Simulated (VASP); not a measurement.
# SiNi3: accuracy against cost in the precision settings and k-mesh

How sensitive are energy and pressure of SiNi3 to the precision settings and k-mesh? The series runs use LDA. The precision settings tried: PREC = Low; PREC = Medium; PREC = Normal; PREC = Single; PREC = Accurate; LREAL = Auto; ADDGRID = .TRUE.; LASPH = .FALSE.. The k-mesh tried: 2 2 2; 3 3 3; 4 4 4; 5 5 5; 6 6 6; 8 8 8; 10 10 10; 12 12 12. The start is a computed cell from the Materials Project.

Main program and level: VASP 6.6.1; LDA, spin-polarised from a ferromagnetic start; plane waves and PAW (Si, Ni).

### Step 1. The starting structure

Symmetry: Pm-3m, No. 221, cubic system. The conventional cell has a = 3.464 Å, b = 3.464 Å, c = 3.464 Å, α = 90.00°, β = 90.00°, γ = 90.00°. Nearest to Si lie 12 Ni at 2.45 Å. Ni has 4 Si at 2.45 Å and 8 Ni at 2.45 Å nearest. Farther neighbours are not listed.

Structure file:

```xyz
4
Lattice="3.4637 0.0000 0.0000 0.0000 3.4637 0.0000 0.0000 0.0000 3.4637" Properties=species:S:1:pos:R:3 pbc="T T T"
Si    0.0000    0.0000    0.0000
Ni    0.0000    1.7319    1.7319
Ni    1.7319    1.7319    0.0000
Ni    1.7319    0.0000    1.7319
```

### Step 2. Precision settings: PREC = Low

PREC sets the FFT grids, and LREAL, ADDGRID and LASPH trade speed for accuracy. LDA, the lowest rung, knows the local density alone.

File INCAR:

```
SYSTEM = SiNi3
PREC = Low
ENCUT = 400
EDIFF = 1E-06
NELM = 100
ISMEAR = -1
SIGMA = 0.05
LREAL = .FALSE.
ALGO = Normal
GGA = CA
NBANDS = 27
ISPIN = 2
MAGMOM = 0 1 1 1
LASPH = .TRUE.
LMAXMIX = 4
LORBIT = 11
LWAVE = .FALSE.
LCHARG = .FALSE.
KPAR = 4
ISIF = 2
```

File POSCAR:

```
SiNi3
1.0
    3.4637400600      0.0000000000      0.0000000000
    0.0000000000      3.4637400600      0.0000000000
    0.0000000000      0.0000000000      3.4637400600
Si Ni
1 3
Direct
    0.0000000000      0.0000000000      0.0000000000
    0.0000000000      0.5000000000      0.5000000000
    0.5000000000      0.5000000000      0.0000000000
    0.5000000000      0.0000000000      0.5000000000
```

File KPOINTS:

```
Automatic mesh
0
Gamma
7 7 7
0 0 0
```

Potentials, in the order of the species: Si and Ni (PBE family, release 64).

Started as:

```sh
> mpirun -np 4 vasp_std
```

The log of the run:

```text
[banner, memory and clock lines left out]
running    4 mpi-ranks, on    1 nodes
 distrk:  each k-point on    1 cores,    4 groups
 distr:  one band on    1 cores,    1 groups

 POSCAR found type information on POSCAR SiNi
 POSCAR found :  2 types and       4 ions
|                                                                             |
|               ----> ADVICE to this user running VASP <----                  |
|                                                                             |
|     You enforced a specific xc type in the INCAR file but a different       |
|     [... a line on the potential file left out ...]
|     I HOPE YOU KNOW WHAT YOU ARE DOING!                                     |
|                                                                             |

 LDA part: xc-table for (Slater(with rela. corr.)+CA(PZ))
 , standard interpolation
 POSCAR, INCAR and KPOINTS ok, starting setup
 FFT: planning ... GRIDC
 FFT: planning ... GRID_SOFT
 FFT: planning ... GRID
 WAVECAR not read
 entering main loop
       N       E                     dE             d eps       ncg     rms          rms(c)
DAV:   1     0.178060836873E+03    0.17806E+03   -0.12303E+04  2200   0.137E+03
DAV:   2    -0.213800956630E+02   -0.19944E+03   -0.18643E+03  2160   0.286E+02
DAV:   3    -0.319127020576E+02   -0.10533E+02   -0.10045E+02  2434   0.837E+01
DAV:   4    -0.320928676994E+02   -0.18017E+00   -0.17979E+00  2451   0.104E+01
DAV:   5    -0.320982438707E+02   -0.53762E-02   -0.53757E-02  2500   0.163E+00BRMIX: very serious problems
 the old and the new charge density differ
 old charge density:    34.00000 new   33.99922
BRMIX: very serious problems
 the old and the new charge density differ
 old charge density:    34.00000 new   33.99922
BRMIX: very serious problems
 the old and the new charge density differ
 old charge density:    34.00000 new   33.99922
BRMIX: very serious problems
 the old and the new charge density differ
 old charge density:    34.00000 new   33.99922
    0.225E+01
DAV:   6    -0.319706537335E+02    0.12759E+00   -0.33363E+01  2545   0.105E+02    0.180E+01
DAV:   7    -0.280010156431E+02    0.39696E+01   -0.11599E+01  2583   0.581E+01    0.387E+00
DAV:   8    -0.279217186466E+02    0.79297E-01   -0.32750E-01  2610   0.459E+00    0.146E+00
DAV:   9    -0.279066572538E+02    0.15061E-01   -0.16556E-02  3106   0.150E+00    0.652E-01
DAV:  10    -0.279046825349E+02    0.19747E-02   -0.11096E-03  2589   0.356E-01    0.322E-01
DAV:  11    -0.279036603837E+02    0.10222E-02   -0.22726E-04  2994   0.238E-01    0.916E-02
DAV:  12    -0.279036351661E+02    0.25218E-04   -0.93931E-05  3000   0.956E-02    0.456E-02
DAV:  13    -0.279036383941E+02   -0.32280E-05   -0.97001E-06  2400   0.402E-02    0.135E-02
DAV:  14    -0.279036373163E+02    0.10778E-05   -0.75053E-07  1754   0.117E-02    0.776E-03
DAV:  15    -0.279036369951E+02    0.32124E-06   -0.51134E-07  1202   0.616E-03
   1 F= -.27903637E+02 E0= -.27897431E+02  d E =-.124112E-01  mag=     0.0001
```

It took 3 s on 4 MPI ranks of Intel Xeon 6975P-C (Granite Rapids), shared host; peak memory 0.46 GiB.

Lines that name or quote the potential files are left out of all logs, and their timing lines are given in words.

From OUTCAR (step 2):

```text
ion  position               nearest neighbor table
   1  0.000  0.000  0.000-   2 2.45   3 2.45   4 2.45   2 2.45   4 2.45   2 2.45   3 2.45   2 2.45
                             3 2.45   4 2.45   4 2.45   3 2.45
   2  0.000  0.500  0.500-   1 2.45   3 2.45   4 2.45   1 2.45   3 2.45   1 2.45   4 2.45   1 2.45
                             3 2.45   4 2.45   3 2.45   4 2.45
   3  0.500  0.500  0.000-   1 2.45   2 2.45   4 2.45   2 2.45   4 2.45   1 2.45   4 2.45   4 2.45
                             1 2.45   2 2.45   2 2.45   1 2.45
   4  0.500  0.000  0.500-   1 2.45   2 2.45   3 2.45   1 2.45   3 2.45   2 2.45   3 2.45   3 2.45
                             1 2.45   2 2.45   1 2.45   2 2.45

  LATTYP: Found a simple cubic cell.
 ALAT       =     3.4637400600

 Subroutine GETGRP returns: Found 48 space group operations
 (whereof 48 operations were pure point group operations)

The static configuration has the point symmetry O_h .

 Found     20 irreducible k-points:

   k-points           NKPTS =     20   k-points in BZ     NKDIM =     20   number of bands    NBANDS=     27

   dimension x,y,z NGX =    18 NGY =   18 NGZ =   18
   dimension x,y,z NGXF=    20 NGYF=   20 NGZF=   20

   ENCUT  =  400.0 eV  29.40 Ry    5.42 a.u.   5.65  5.65  5.65*2*pi/ulx,y,z

   NELECT =      34.0000    total number of electrons

 k-points in reciprocal lattice and weights: Automatic mesh
   0.00000000  0.00000000  0.00000000       0.003
   0.14285714  0.00000000  0.00000000       0.017
   0.28571429  0.00000000  0.00000000       0.017
   0.42857143  0.00000000  0.00000000       0.017
   0.14285714  0.14285714  0.00000000       0.035
   0.28571429  0.14285714  0.00000000       0.070
   0.42857143  0.14285714  0.00000000       0.070
   0.28571429  0.28571429  0.00000000       0.035
   0.42857143  0.28571429  0.00000000       0.070
[...]
0.42857143  0.42857143  0.28571429       0.070
   0.42857143  0.42857143  0.42857143       0.023

 average (electrostatic) potential at core
       1 -78.1939       2 -79.8667       3 -79.8667       4 -79.8667

 E-fermi :  10.8555

 spin component 1
 k-point     1 :       0.0000    0.0000    0.0000
  band No.  band energies     occupation
    ...
     12       9.9594      1.00000
     13       9.9594      1.00000
     14      10.2181      1.00000
     15      10.2181      1.00000
     16      10.5486      0.99785
     17      10.8802      0.37901
     18      10.8802      0.37901
     19      10.8802      0.37901
     20      16.0025      0.00000
     21      17.4228      0.00000
    ...

 k-point     2 :       0.1429    0.0000    0.0000
  band No.  band energies     occupation
    ...
     12      10.0290      1.00000
     13      10.0290      1.00000
     14      10.1916      1.00000
     15      10.2209      1.00000
     16      10.4447      0.99973
     17      10.8805      0.37789
     18      11.3893      0.00002
     19      11.3893      0.00002
     20      16.3609      0.00000
     21      17.3639      0.00000
    ...

 k-point     3 :       0.2857    0.0000    0.0000
  band No.  band energies     occupation
    ...
     12       9.7825      1.00000
     13       9.7825      1.00000
     14       9.8982      1.00000
     15      10.0887      1.00000
     16      10.2825      0.99999
     17      10.8811      0.37502
     18      12.6623      0.00000
     19      12.6623      0.00000
     20      16.4126      0.00000
     21      17.2076      0.00000
    ...

 k-point     4 :       0.4286    0.0000    0.0000
  band No.  band energies     occupation
    ...
     12       9.4993      1.00000
     13       9.4993      1.00000
     14       9.5640      1.00000
     15       9.7197      1.00000
     16      10.2850      0.99999
     17      10.8813      0.37391
     18      14.1860      0.00000
     19      14.1860      0.00000
     20      16.3057      0.00000
     21      16.7394      0.00000
    ...

 k-point     5 :       0.1429    0.1429    0.0000
  band No.  band energies     occupation
    ...
     13      10.0249      1.00000
     14      10.0525      1.00000
     15      10.3334      0.99997
     16      10.3374      0.99997
     17      10.7536      0.88477
     18      11.3159      0.00010
     19      11.9054      0.00000
     20      16.7617      0.00000
     21      18.1579      0.00000
     22      18.4058      0.00000
    ...

 k-point     6 :       0.2857    0.1429    0.0000
  band No.  band energies     occupation
    ...
     13       9.6934      1.00000
     14       9.9828      1.00000
     15      10.1625      1.00000
     16      10.1985      1.00000
     17      10.6858      0.96756
     18      11.9690      0.00000
     19      13.0541      0.00000
     20      16.6111      0.00000
     21      16.8539      0.00000
     22      18.4393      0.00000
    ...

  Total       -1.7179999     -1.7179999     -1.7179999     -0.0000000      0.0000000     -0.0000000
  in kB      -66.2365694    -66.2365694    -66.2365694     -0.0000000      0.0000000     -0.0000000
  external PRESSURE =     -66.2365694 kB  Pullay stress =       0.0000000 kB

  energy-cutoff  :      400.00
  volume of cell :       41.56
      direct lattice vectors                 reciprocal lattice vectors
     3.463740060  0.000000000  0.000000000     0.288705267  0.000000000  0.000000000
     0.000000000  3.463740060  0.000000000     0.000000000  0.288705267  0.000000000
     0.000000000  0.000000000  3.463740060     0.000000000  0.000000000  0.288705267

 POSITION                                       TOTAL-FORCE (eV/Angst)
 -----------------------------------------------------------------------------------
      0.00000      0.00000      0.00000         0.000000      0.000000      0.000000
      0.00000      1.73187      1.73187         0.000000      0.000000      0.000000
      1.73187      1.73187      0.00000         0.000000      0.000000      0.000000
      1.73187      0.00000      1.73187         0.000000      0.000000      0.000000
 -----------------------------------------------------------------------------------
    total drift:                               -0.000000     -0.000000     -0.000000

  FREE ENERGIE OF THE ION-ELECTRON SYSTEM (eV)
  ---------------------------------------------------
  free  energy   TOTEN  =       -27.9036369951 eV

  energy  without entropy=      -27.8912257793  energy(sigma->0) =      -27.89743139

 total charge
# of ion       s       p       d       tot
------------------------------------------
    1        0.729   0.835   0.000   1.564
    2        0.508   0.612   8.453   9.573
    3        0.508   0.612   8.453   9.573
    4        0.508   0.612   8.453   9.573
--------------------------------------------------
tot          2.254   2.670  25.359  30.283

 magnetization (x)
# of ion       s       p       d       tot
------------------------------------------
    1       -0.000  -0.000   0.000  -0.000
    2       -0.000   0.000   0.000   0.000
    3       -0.000   0.000   0.000   0.000
    4       -0.000   0.000   0.000   0.000
--------------------------------------------------
tot         -0.000   0.000   0.000   0.000

[... 6 further parts left out ...]
```

The moments of the start collapse, so the state is non-magnetic; other starts or orders were not tried. The k-mesh is coarse for a metal. The PAW data sets were made with PBE, though LDA sets exist; this is a small mismatch.

Numbers from this step:

- SCF cycles: 15
- electrons: 34
- bands: 27
- irreducible k-points: 20
- symmetry operations: 48
- free energy (TOTEN): -27.90 eV
- energy at zero smearing: -27.90 eV
- Fermi energy: 10.86 eV
- pressure: -6.624 GPa
- metallic: yes

The spin moment in the PAW sphere vanishes on all atoms.

The series starts at -6.9744 eV an atom and -6.62 GPa, after 15 cycles in 3 s.

### Step 3. Precision settings: PREC = Medium

Changes to INCAR since step 2:

```diff
@@ -1,3 +1,3 @@
 SYSTEM = SiNi3
-PREC = Low
+PREC = Medium
 ENCUT = 400
```

POSCAR is that of step 2.

KPOINTS is that of step 2.

Started as:

```sh
> mpirun -np 4 vasp_std
```

The log of the run:

```text
[banner, memory and clock lines left out]
running    4 mpi-ranks, on    1 nodes
[...]
[... a notice as in an earlier step ...]

 LDA part: xc-table for (Slater(with rela. corr.)+CA(PZ))
 , standard interpolation
 POSCAR, INCAR and KPOINTS ok, starting setup
[...]
entering main loop
       N       E                     dE             d eps       ncg     rms          rms(c)
DAV:   1     0.178065454408E+03    0.17807E+03   -0.12303E+04  2200   0.137E+03
DAV:   2    -0.213756391630E+02   -0.19944E+03   -0.18643E+03  2160   0.286E+02
DAV:   3    -0.319083206552E+02   -0.10533E+02   -0.10045E+02  2434   0.837E+01
DAV:   4    -0.320884902099E+02   -0.18017E+00   -0.17980E+00  2451   0.104E+01
[...]
DAV:  13    -0.278982173731E+02   -0.32372E-05   -0.97108E-06  2400   0.402E-02    0.135E-02
DAV:  14    -0.278982162959E+02    0.10772E-05   -0.75066E-07  1757   0.117E-02    0.776E-03
DAV:  15    -0.278982159736E+02    0.32233E-06   -0.51125E-07  1202   0.616E-03
   1 F= -.27898216E+02 E0= -.27892010E+02  d E =-.124110E-01  mag=     0.0001
```

Run time: 3.2 s. Hardware: 4 MPI ranks; peak memory 0.48 GiB; 10 s of CPU time.

From OUTCAR (step 3):

```text
  Total       -1.7741196     -1.7741196     -1.7741196      0.0000000      0.0000000      0.0000000
  in kB      -68.4002346    -68.4002346    -68.4002346      0.0000000      0.0000000      0.0000000
  external PRESSURE =     -68.4002346 kB  Pullay stress =       0.0000000 kB

 POSITION                                       TOTAL-FORCE (eV/Angst)
 -----------------------------------------------------------------------------------
      0.00000      0.00000      0.00000         0.000000      0.000000      0.000000
      0.00000      1.73187      1.73187         0.000000      0.000000      0.000000
      1.73187      1.73187      0.00000         0.000000      0.000000      0.000000
      1.73187      0.00000      1.73187         0.000000      0.000000      0.000000
 -----------------------------------------------------------------------------------
    total drift:                                0.000000      0.000000      0.000000

  FREE ENERGIE OF THE ION-ELECTRON SYSTEM (eV)
  ---------------------------------------------------
  free  energy   TOTEN  =       -27.8982159736 eV

  energy  without entropy=      -27.8858049479  energy(sigma->0) =      -27.89201046

[... 3 parts as in an earlier step ...]

[... 1 further part left out ...]
[key lines of the parts left out:]
E-fermi :  10.8552
```

Against the first of the series the energy moves by +1.36 meV an atom and the pressure by -0.22 GPa, after 15 cycles in 3.2 s.

### Step 4. Precision settings: PREC = Normal

Changes to INCAR since step 3:

```diff
@@ -1,3 +1,3 @@
 SYSTEM = SiNi3
-PREC = Medium
+PREC = Normal
 ENCUT = 400
```

POSCAR is that of step 3.

KPOINTS is that of step 3.

Started as:

```sh
> mpirun -np 4 vasp_std
```

The log of the run:

```text
[... set-up lines as in an earlier step ...]
 entering main loop
       N       E                     dE             d eps       ncg     rms          rms(c)
DAV:   1     0.178064918580E+03    0.17806E+03   -0.12303E+04  2200   0.137E+03
DAV:   2    -0.213761693286E+02   -0.19944E+03   -0.18643E+03  2160   0.286E+02
DAV:   3    -0.319088414613E+02   -0.10533E+02   -0.10045E+02  2434   0.837E+01
DAV:   4    -0.320890102210E+02   -0.18017E+00   -0.17980E+00  2451   0.104E+01
[...]
DAV:  13    -0.278987436200E+02   -0.32363E-05   -0.97093E-06  2400   0.402E-02    0.135E-02
DAV:  14    -0.278987425413E+02    0.10787E-05   -0.75070E-07  1757   0.117E-02    0.776E-03
DAV:  15    -0.278987422207E+02    0.32063E-06   -0.51115E-07  1202   0.616E-03
   1 F= -.27898742E+02 E0= -.27892537E+02  d E =-.124112E-01  mag=     0.0001
```

It took 3.4 s on 4 MPI ranks; peak memory 0.48 GiB.

From OUTCAR (step 4):

```text
  Total       -1.7725021     -1.7725021     -1.7725021      0.0000000     -0.0000000      0.0000000
  in kB      -68.3378730    -68.3378730    -68.3378730      0.0000000     -0.0000000      0.0000000
  external PRESSURE =     -68.3378730 kB  Pullay stress =       0.0000000 kB

  FREE ENERGIE OF THE ION-ELECTRON SYSTEM (eV)
  ---------------------------------------------------
  free  energy   TOTEN  =       -27.8987422207 eV

  energy  without entropy=      -27.8863310344  energy(sigma->0) =      -27.89253663

[... 4 parts as in an earlier step ...]

[... 1 further part left out ...]
[key lines of the parts left out:]
E-fermi :  10.8552
```

Against the first of the series the energy moves by +1.22 meV an atom and the pressure by -0.21 GPa, after 15 cycles in 3.4 s.

### Step 5. Precision settings: PREC = Single

Changes to INCAR since step 4:

```diff
@@ -1,3 +1,3 @@
 SYSTEM = SiNi3
-PREC = Normal
+PREC = Single
 ENCUT = 400
```

POSCAR is that of step 4.

KPOINTS is that of step 4.

Started as:

```sh
> mpirun -np 4 vasp_std
```

The log of the run:

```text
[... set-up lines as in an earlier step ...]
 entering main loop
       N       E                     dE             d eps       ncg     rms          rms(c)
DAV:   1     0.178063637503E+03    0.17806E+03   -0.12303E+04  2200   0.137E+03
DAV:   2    -0.213759908295E+02   -0.19944E+03   -0.18643E+03  2160   0.286E+02
DAV:   3    -0.319087042863E+02   -0.10533E+02   -0.10045E+02  2434   0.837E+01
DAV:   4    -0.320888689618E+02   -0.18016E+00   -0.17979E+00  2451   0.104E+01
DAV:   5    -0.320942453581E+02   -0.53764E-02   -0.53760E-02  2500   0.163E+00BRMIX: very serious problems
 the old and the new charge density differ
 old charge density:    34.00000 new   33.99964
BRMIX: very serious problems
 the old and the new charge density differ
 old charge density:    34.00000 new   33.99964
BRMIX: very serious problems
 the old and the new charge density differ
 old charge density:    34.00000 new   33.99964
BRMIX: very serious problems
 the old and the new charge density differ
 old charge density:    34.00000 new   33.99964
    0.225E+01
DAV:   6    -0.319661743322E+02    0.12807E+00   -0.33367E+01  2545   0.105E+02    0.180E+01
DAV:   7    -0.279962215004E+02    0.39700E+01   -0.11601E+01  2583   0.581E+01    0.387E+00
DAV:   8    -0.279168858684E+02    0.79336E-01   -0.32756E-01  2610   0.459E+00    0.146E+00
DAV:   9    -0.279018240425E+02    0.15062E-01   -0.16558E-02  3106   0.150E+00    0.652E-01
[...]
DAV:  13    -0.278988025794E+02   -0.32373E-05   -0.97098E-06  2400   0.402E-02    0.135E-02
DAV:  14    -0.278988015019E+02    0.10776E-05   -0.75124E-07  1765   0.117E-02    0.776E-03
DAV:  15    -0.278988011802E+02    0.32163E-06   -0.51008E-07  1202   0.616E-03
   1 F= -.27898801E+02 E0= -.27892596E+02  d E =-.124108E-01  mag=     0.0001
```

Elapsed: 3.4 s, on 4 MPI ranks; peak memory 0.48 GiB.

From OUTCAR (step 5):

```text
  Total       -1.7325539     -1.7325539     -1.7325539     -0.0000000     -0.0000000     -0.0000000
  in kB      -66.7976929    -66.7976929    -66.7976929     -0.0000000     -0.0000000     -0.0000000
  external PRESSURE =     -66.7976929 kB  Pullay stress =       0.0000000 kB

  FREE ENERGIE OF THE ION-ELECTRON SYSTEM (eV)
  ---------------------------------------------------
  free  energy   TOTEN  =       -27.8988011802 eV

  energy  without entropy=      -27.8863903345  energy(sigma->0) =      -27.89259576

[... 4 parts as in an earlier step ...]

[... 1 further part left out ...]
[key lines of the parts left out:]
E-fermi :  10.8553
```

Against the first of the series the energy moves by +1.21 meV an atom and the pressure by -0.06 GPa, after 15 cycles in 3.4 s.

(Continued in part 2 of 3.)

[Lines on the potential files, build, host, timing and source positions are cut from VASP's logs without a mark.]

[Logs are printed without paths, hosts, clocks, repeated set-up lines and the standing remarks that a program may print on its own settings, such as how far it seeks lower states.]

[Hosts, paths, dates, database ids (printed as entryN), source tags and the programs' standing remarks are cut or masked in the printed files.]

[A measured line is paired with the nearest computed mode of its activity, which favours agreement.]

[In band tables of VASP the shares of atoms and orbitals are scaled to a sum of 1 inside the atoms' spheres.]
